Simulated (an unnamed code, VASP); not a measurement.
**Al53P54H36 (AlP(100) slab, H on both faces): VASP beside the unnamed code**

One calculation is typed for both programs; each brings its own data sets. How far apart do they land? Of the first pair: The structure shown is the start of the unnamed-code relaxation below; VASP solves that cell, so the two are compared at the walk's first step.

Program: the unnamed code. Level of theory: plane waves, with VASP 6.6.1 beside it; LDA. Results are calculated unless marked as measured.

**1. Set-up**

The cell holds 143 atoms: 53 Al, 54 P and 36 H. Cell: a = 11.589 Å, b = 11.589 Å, c = 26.755 Å, α = 90.0°, β = 90.0°, γ = 90.0°. It derives from AlP (zinc-blende). As first built, before any earlier steps moved the atoms or strained the cell (in the runner's words): zinc-blende AlP (a = 5.463 A), (100) slab of 12 atomic planes, 3 x 3 surface cells, H on the broken bonds of both faces; displaced by a Gaussian of 0.02 A. Vacuum lies along c. Nearest the centre at fractional (0.264, 0.831, 0.674): P71 at 2.34 Å, P89 at 2.35 Å, P64 at 2.36 Å, P70 at 2.36 Å, H111 at 3.06 Å, H130 at 3.55 Å, Al23 at 3.59 Å, Al17 at 3.64 Å.

**2. The unnamed code: relaxation, LDA**

The unnamed code runs on its default PAW (the set named soft_2) files.

The two programs are compared at the cell with which this relaxation starts, whose forces are those of its first step.

input.yaml

```yaml
crystal:
  lattice:
    - [11.58877, 0.0, 0.0]
    - [0.0, 11.58877, 0.0]
    - [0.0, 0.0, 26.7553]
  atoms:
    - { symbol: Al, position: [0.25691, 0.18683, 0.27451] }
    - { symbol: P, position: [0.21027, 0.33329, 0.21935] }
[... 2 atom lines left out ...]
    - { symbol: Al, position: [0.26279, 0.1669, 0.47408] }
    - { symbol: P, position: [0.26286, 0.3328, 0.4236] }
[... 3 atom lines left out ...]
    - { symbol: P, position: [0.2632, 0.33292, 0.62196] }
    - { symbol: Al, position: [0.09353, 0.99719, 0.77208] }
[... 3 atom lines left out ...]
    - { symbol: Al, position: [0.09521, 0.66397, 0.37557] }
    - { symbol: P, position: [0.09363, 0.49894, 0.32473] }
    - { symbol: Al, position: [0.26329, 0.49939, 0.47364] }
[... 4 atom lines left out ...]
    - { symbol: P, position: [0.26406, 0.66686, 0.62216] }
    - { symbol: Al, position: [0.13861, 0.33295, 0.75941] }
[... 3 atom lines left out ...]
    - { symbol: Al, position: [0.09514, 0.00274, 0.37558] }
    - { symbol: P, position: [0.09796, 0.83334, 0.32682] }
[... 4 atom lines left out ...]
    - { symbol: P, position: [0.26364, 0.99989, 0.62444] }
    - { symbol: Al, position: [0.11472, 0.66611, 0.77016] }
    - { symbol: P, position: [0.09536, 0.83017, 0.7218] }
[... 4 atom lines left out ...]
    - { symbol: Al, position: [0.59593, 0.16603, 0.47411] }
[... 5 atom lines left out ...]
    - { symbol: Al, position: [0.39205, 0.99991, 0.77231] }
[... 5 atom lines left out ...]
    - { symbol: Al, position: [0.5958, 0.4998, 0.47362] }
[... 4 atom lines left out ...]
    - { symbol: P, position: [0.59445, 0.66838, 0.62421] }
[... 1 atom line left out ...]
    - { symbol: P, position: [0.42879, 0.49981, 0.7257] }
[... 3 atom lines left out ...]
    - { symbol: P, position: [0.43102, 0.83328, 0.32606] }
    - { symbol: Al, position: [0.59497, 0.8337, 0.47359] }
    - { symbol: P, position: [0.59526, 0.00047, 0.42332] }
[... 3 atom lines left out ...]
    - { symbol: P, position: [0.59369, 7.0e-05, 0.62342] }
    - { symbol: Al, position: [0.41054, 0.66592, 0.77576] }
    - { symbol: P, position: [0.42856, 0.83068, 0.72562] }
[... 3 atom lines left out ...]
    - { symbol: P, position: [0.76528, 0.1669, 0.32499] }
[... 1 atom line left out ...]
    - { symbol: P, position: [0.92905, 0.33281, 0.42453] }
[... 3 atom lines left out ...]
    - { symbol: P, position: [0.92884, 0.33264, 0.62168] }
    - { symbol: Al, position: [0.79338, 0.0023, 0.78195] }
    - { symbol: P, position: [0.76186, 0.1606, 0.7234] }
[... 3 atom lines left out ...]
    - { symbol: P, position: [0.76509, 0.49936, 0.32536] }
    - { symbol: Al, position: [0.92809, 0.49959, 0.47439] }
    - { symbol: P, position: [0.92914, 0.66684, 0.42454] }
[... 10 atom lines left out ...]
    - { symbol: Al, position: [0.92893, 0.83348, 0.47483] }
[... 5 atom lines left out ...]
    - { symbol: Al, position: [0.72311, 0.67, 0.7586] }
[... 3 atom lines left out ...]
    - { symbol: H, position: [0.10207, 0.99948, 0.83154] }
    - { symbol: H, position: [0.24926, 0.99973, 0.76202] }
[... 6 atom lines left out ...]
    - { symbol: H, position: [0.03146, 0.6582, 0.81823] }
[... 3 atom lines left out ...]
    - { symbol: H, position: [0.5824, 0.00267, 0.76222] }
    - { symbol: H, position: [0.41835, 0.99996, 0.83066] }
[... 6 atom lines left out ...]
    - { symbol: H, position: [0.25611, 0.66283, 0.78492] }
    - { symbol: H, position: [0.43592, 0.66256, 0.83401] }
[... 2 atom lines left out ...]
    - { symbol: H, position: [0.93971, 0.00036, 0.76714] }
    - { symbol: H, position: [0.61964, 0.99987, 0.78883] }
[... 7 atom lines left out ...]
    - { symbol: H, position: [0.60754, 0.66471, 0.79237] }
kpoints:
  mp_grid: { grid: [1, 1, 1] }
hamiltonian:
  xc: lda
scf:
  occupations: { method: gaussian, width: 0.025 }
output:
  forces: true
  eigenvalues: true
relax:
  f_tol: 0.05
  max_steps: 90
```

Launch:

```
dft run input.yaml --threads 4 --pin off --max-ram 15872MiB --backend cpu --events-out ev --progress --plain --runs-dir out
```

Numbers of over 12 decimals in the logs are rounded to 6 here.

The program printed:

```text
Engine: dft, x86_64-unknown-linux-gnu
Pseudopotentials: kind: paw
Pseudopotential: Al, paw, valence charge 3, recommended cutoff 420 eV (normal), Al.paw
Pseudopotential: P, paw, valence charge 5, recommended cutoff 420 eV (normal), P.paw
Pseudopotential: H, paw, valence charge 1, recommended cutoff 420 eV (normal), H.paw
Functional definition: SPW92
  exchange = slater_x
  correlation = pw_c
Crystal: 143 atoms, lattice volume = 3593.226 Å³
Basis set: ecut = 420 eV, 70409 PW (Γ)
Bands: 376, of which v1, the nominal top of the filled ones, is band 233 counted from 1 (232 counted from 0)
Symmetry: 1 space group operations
Space group: P1 (ITA 1), of the structure as read, at distance tolerance 1.5e-4 Å
k-points: 1
Non-local potential: Al, projectors of the file, l = 0: 2, l = 1: 2, l = 2: 1
Non-local potential: P, projectors of the file, l = 0: 2, l = 1: 2, l = 2: 2
Non-local potential: H, projectors of the file, l = 0: 2, l = 1: 1
PAW form: soft (Blöchl's): semilocal exchange-correlation on the pseudo side does not see the compensation charge
PAW frozen core: Al, regenerated for the run's functional, and the local potential with it (the file was generated under x = pbe(κ = 0.804, μ = 0.219515), c = pbe(β = 0.066725))
PAW frozen core: P, regenerated for the run's functional, and the local potential with it (the file was generated under x = pbe(κ = 0.804, μ = 0.219515), c = pbe(β = 0.066725))
PAW one-centre angular grid: Al, 110 points (default); XC on 64 Gauss nodes
PAW one-centre angular grid: P, 110 points (default); XC on 64 Gauss nodes
PAW one-centre angular grid: H, 110 points (default); XC on 64 Gauss nodes
Initial density: superposition of atomic densities (neutral atoms: chi_scale 0, normalization atom), corrected by the library's trained network
Initial wavefunctions: pseudopotential atomic-orbital guess
Functional: x = slater, c = lda
SCF iter   1: F=—  HF=-66984.324570 eV  |F-HF|=—  |Δ(HF+E_count)|=         —  Δρ=6.71e-3  dr2=1.85e1  ethr=1.77e-3  ⟨swp⟩=8.0  Hψ=2109  notcnv=0  defer=102
preconditioner: auto → LDOS  [insulator: Δε(μ)=0.239 eV  Ē_g=8.695 eV  σ=0.025 eV  W_gap=0.50  n_scr=428 (ndim 8)  ℏωp=13.4 eV  f_vac=0.301  D(μ)=45.14/eV (n_scr^D=192)  ε∞_Penn≈3.4  β→1.0]
SCF iter   2: F=—  HF=-67024.526571 eV  |F-HF|=—  |Δ(HF+E_count)|=    4.02e1  Δρ=3.57e-2  dr2=2.67e3  ethr=1.77e-3  ⟨swp⟩=4.0  Hψ=671  notcnv=0  defer=135  recentre
SCF iter   3: F=—  HF=-66983.848115 eV  |F-HF|=—  |Δ(HF+E_count)|=    4.07e1  Δρ=5.69e-3  dr2=1.64e1  ethr=1.77e-3  ⟨swp⟩=4.0  Hψ=657  notcnv=0  defer=127
SCF iter   4: F=—  HF=-66983.069527 eV  |F-HF|=—  |Δ(HF+E_count)|=   7.79e-1  Δρ=3.98e-3  dr2=1.08e1  ethr=1.77e-3  ⟨swp⟩=1.0  Hψ=433  notcnv=0  defer=127
SCF iter   5: F=—  HF=-66982.741884 eV  |F-HF|=—  |Δ(HF+E_count)|=   3.28e-1  Δρ=3.67e-3  dr2=5.36e0  ethr=1.77e-3  ⟨swp⟩=2.0  Hψ=434  notcnv=0  defer=128
SCF iter   6: F=—  HF=-66982.518781 eV  |F-HF|=—  |Δ(HF+E_count)|=   2.23e-1  Δρ=2.64e-3  dr2=7.60e0  ethr=1.15e-3  ⟨swp⟩=3.0  Hψ=249  notcnv=0  defer=131
SCF iter   7: F=—  HF=-66982.377418 eV  |F-HF|=—  |Δ(HF+E_count)|=   1.41e-1  Δρ=3.23e-3  dr2=2.26e0  ethr=1.15e-3  ⟨swp⟩=1.0  Hψ=433  notcnv=0  defer=129
SCF iter   8: F=—  HF=-66982.304812 eV  |F-HF|=—  |Δ(HF+E_count)|=   7.26e-2  Δρ=1.59e-3  dr2=4.26e-1  ethr=4.87e-4  ⟨swp⟩=4.0  Hψ=260  notcnv=0  defer=133
SCF iter   9: F=—  HF=-66982.314967 eV  |F-HF|=—  |Δ(HF+E_count)|=   1.02e-2  Δρ=3.08e-3  dr2=1.97e0  ethr=9.15e-5  ⟨swp⟩=3.0  Hψ=499  notcnv=0  defer=133  recentre
SCF iter  10: F=—  HF=-66982.286303 eV  |F-HF|=—  |Δ(HF+E_count)|=   2.87e-2  Δρ=2.29e-3  dr2=1.27e0  ethr=9.15e-5  ⟨swp⟩=4.0  Hψ=345  notcnv=0  defer=133
SCF iter  11: F=—  HF=-66982.279036 eV  |F-HF|=—  |Δ(HF+E_count)|=   7.27e-3  Δρ=2.14e-3  dr2=1.12e0  ethr=9.15e-5  ⟨swp⟩=3.0  Hψ=254  notcnv=0  defer=133
SCF iter  12: F=—  HF=-66982.264762 eV  |F-HF|=—  |Δ(HF+E_count)|=   1.43e-2  Δρ=1.48e-3  dr2=1.07e0  ethr=9.15e-5  ⟨swp⟩=2.0  Hψ=340  notcnv=0  defer=133
SCF iter  13: F=—  HF=-66982.248407 eV  |F-HF|=—  |Δ(HF+E_count)|=   1.64e-2  Δρ=8.11e-4  dr2=1.57e-1  ethr=9.15e-5  ⟨swp⟩=4.0  Hψ=550  notcnv=0  defer=131
SCF iter  14: F=—  HF=-66982.247027 eV  |F-HF|=—  |Δ(HF+E_count)|=   1.38e-3  Δρ=6.79e-4  dr2=1.23e-1  ethr=3.37e-5  ⟨swp⟩=1.0  Hψ=245  notcnv=0  defer=131
SCF iter  15: F=—  HF=-66982.245282 eV  |F-HF|=—  |Δ(HF+E_count)|=   1.74e-3  Δρ=3.86e-4  dr2=2.33e-2  ethr=2.65e-5  ⟨swp⟩=1.0  Hψ=245  notcnv=0  defer=131
SCF iter  16: F=—  HF=-66982.244392 eV  |F-HF|=—  |Δ(HF+E_count)|=   8.89e-4  Δρ=2.55e-4  dr2=7.92e-3  ethr=5.00e-6  ⟨swp⟩=2.0  Hψ=345  notcnv=0  defer=131
SCF iter  17: F=—  HF=-66982.244190 eV  |F-HF|=—  |Δ(HF+E_count)|=   2.03e-4  Δρ=1.84e-4  dr2=6.55e-3  ethr=1.70e-6  ⟨swp⟩=2.0  Hψ=253  notcnv=0  defer=131
[...]
- { symbol: P, position: [0.572768, 0.334175, 0.227461] }
    - { symbol: Al, position: [0.427900, 0.333819, 0.374891] }
    - { symbol: P, position: [0.423109, 0.168333, 0.322930] }
    - { symbol: Al, position: [0.593250, 0.167300, 0.474233] }
    - { symbol: P, position: [0.594342, 0.333805, 0.423317] }
    - { symbol: Al, position: [0.425692, 0.333401, 0.573029] }
    - { symbol: P, position: [0.427891, 0.165714, 0.523410] }
    - { symbol: Al, position: [0.589434, 0.164887, 0.673216] }
    - { symbol: P, position: [0.591553, 0.333843, 0.623340] }
    - { symbol: Al, position: [0.388273, 1.013630, 0.776249] }
    - { symbol: P, position: [0.423600, 0.171490, 0.723105] }
    - { symbol: Al, position: [0.594029, 0.497448, 0.278935] }
    - { symbol: P, position: [0.611417, 0.665819, 0.229478] }
    - { symbol: Al, position: [0.426078, 0.665068, 0.375235] }
    - { symbol: P, position: [0.422934, 0.499762, 0.323166] }
    - { symbol: Al, position: [0.593286, 0.500448, 0.473995] }
    - { symbol: P, position: [0.593178, 0.667438, 0.423330] }
    - { symbol: Al, position: [0.419124, 0.667000, 0.575106] }
    - { symbol: P, position: [0.428074, 0.501014, 0.523169] }
    - { symbol: Al, position: [0.590207, 0.502952, 0.672244] }
    - { symbol: P, position: [0.590668, 0.670148, 0.622986] }
    - { symbol: Al, position: [0.441736, 0.336428, 0.773376] }
    - { symbol: P, position: [0.424491, 0.502357, 0.723163] }
    - { symbol: Al, position: [0.596069, 0.834125, 0.278645] }
    - { symbol: P, position: [0.611935, 0.00221761, 0.229350] }
    - { symbol: Al, position: [0.426170, 0.00328961, 0.375097] }
    - { symbol: P, position: [0.428907, 0.834069, 0.325343] }
    - { symbol: Al, position: [0.591132, 0.834550, 0.474449] }
    - { symbol: P, position: [0.593297, 0.00106663, 0.423139] }
    - { symbol: Al, position: [0.417558, 1.000210, 0.575684] }
    - { symbol: P, position: [0.426156, 0.834068, 0.523768] }
    - { symbol: Al, position: [0.594752, 0.835607, 0.674587] }
    - { symbol: P, position: [0.589707, -0.000651061, 0.622747] }
    - { symbol: Al, position: [0.402357, 0.659163, 0.778088] }
    - { symbol: P, position: [0.468737, 0.837663, 0.745501] }
    - { symbol: Al, position: [0.927956, 0.188651, 0.274064] }
    - { symbol: P, position: [0.907035, 0.334195, 0.215599] }
    - { symbol: Al, position: [0.761101, 0.333954, 0.375300] }
    - { symbol: P, position: [0.763414, 0.167235, 0.324120] }
    - { symbol: Al, position: [0.927327, 0.167349, 0.475124] }
    - { symbol: P, position: [0.926834, 0.334048, 0.424312] }
    - { symbol: Al, position: [0.757995, 0.334528, 0.573424] }
    - { symbol: P, position: [0.759264, 0.166842, 0.523573] }
    - { symbol: Al, position: [0.925103, 0.167910, 0.671513] }
    - { symbol: P, position: [0.927284, 0.333564, 0.620919] }
    - { symbol: Al, position: [0.787878, -0.000332632, 0.770216] }
    - { symbol: P, position: [0.758161, 0.165443, 0.720863] }
    - { symbol: Al, position: [0.927859, 0.479532, 0.274184] }
[...]
- { symbol: Al, position: [0.928669, 0.502298, 0.668933] }
    - { symbol: P, position: [0.929782, 0.668566, 0.620119] }
    - { symbol: Al, position: [0.739817, 0.332035, 0.769034] }
    - { symbol: P, position: [0.762649, 0.497718, 0.719206] }
    - { symbol: Al, position: [0.930431, 0.834111, 0.278155] }
    - { symbol: P, position: [0.945053, 0.00630405, 0.231160] }
    - { symbol: Al, position: [0.761245, 0.00244985, 0.375748] }
    - { symbol: P, position: [0.763146, 0.834067, 0.325402] }
    - { symbol: Al, position: [0.928689, 0.834322, 0.475742] }
    - { symbol: P, position: [0.927251, 0.00050109, 0.424363] }
    - { symbol: Al, position: [0.759407, 1.000081, 0.574672] }
    - { symbol: P, position: [0.758850, 0.834975, 0.522931] }
    - { symbol: Al, position: [0.941270, 0.831311, 0.673005] }
    - { symbol: P, position: [0.927697, 0.999726, 0.622571] }
    - { symbol: Al, position: [0.735775, 0.666562, 0.763111] }
    - { symbol: P, position: [0.769773, 0.833995, 0.719489] }
    - { symbol: H, position: [0.086508, 0.362558, 0.099134] }
    - { symbol: H, position: [0.308711, 0.334424, 0.187278] }
    - { symbol: H, position: [0.094266, 0.996404, 0.830521] }
    - { symbol: H, position: [0.249341, 0.998234, 0.768869] }
    - { symbol: H, position: [0.388724, 0.664685, 0.209869] }
    - { symbol: H, position: [0.214362, 0.669178, 0.185086] }
    - { symbol: H, position: [0.253388, 0.338220, 0.789751] }
    - { symbol: H, position: [0.065035, 0.340917, 0.825874] }
    - { symbol: H, position: [0.389308, 0.00351662, 0.210180] }
    - { symbol: H, position: [0.215335, 0.998756, 0.184839] }
    - { symbol: H, position: [0.041980, 0.668911, 0.815249] }
    - { symbol: H, position: [0.896505, 0.664762, 0.808991] }
    - { symbol: H, position: [0.456004, 0.334161, 0.211002] }
    - { symbol: H, position: [0.633284, 0.334464, 0.181261] }
    - { symbol: H, position: [0.561974, -0.156415, 0.780494] }
    - { symbol: H, position: [0.429423, 1.031551, 0.832553] }
    - { symbol: H, position: [0.722400, 0.665747, 0.207104] }
    - { symbol: H, position: [0.544459, 0.667894, 0.184860] }
    - { symbol: H, position: [0.421850, 0.338379, 0.832093] }
    - { symbol: H, position: [0.597568, 0.337444, 0.780749] }
    - { symbol: H, position: [0.723253, 0.00200878, 0.207290] }
    - { symbol: H, position: [0.545649, 1.000005, 0.184546] }
    - { symbol: H, position: [0.255401, 0.669658, 0.783369] }
    - { symbol: H, position: [0.440250, 0.637656, 0.834466] }
[...]
- { symbol: H, position: [0.054873, 0.664962, 0.208204] }
    - { symbol: H, position: [0.879182, 0.668427, 0.186134] }
    - { symbol: H, position: [0.819257, 0.337016, 0.818268] }
    - { symbol: H, position: [1.003572, 0.338347, 0.812786] }
    - { symbol: H, position: [0.880508, 0.999506, 0.185861] }
    - { symbol: H, position: [0.055836, 0.00301456, 0.208529] }
    - { symbol: H, position: [0.832975, 0.659811, 0.821564] }
    - { symbol: H, position: [0.638745, 0.660049, 0.805597] }
```

Run time: 12 min. Hardware: 4 threads of Intel Xeon Platinum 8375C at 2.90GHz (Ice Lake), shared host; peak memory 3.7 GiB.

Reading the cycles: dr2 is the Hartree energy of the density residual (eV), the measure of convergence; HF is the Harris–Foulkes estimate of the energy, which meets the free energy F at convergence.

(Continued in part 2 of 2.)

[Lines on the potential files, build, host, timing and source positions are cut from VASP's logs without a mark.]

[Logs are printed without paths, hosts, clocks, repeated set-up lines and the standing remarks that a program may print on its own settings, such as how far it seeks lower states.]

[Hosts, paths, dates, database ids (printed as entryN), source tags and the programs' standing remarks are cut or masked in the printed files.]

[VASP runs that did not converge can be left out without a line of their own.]
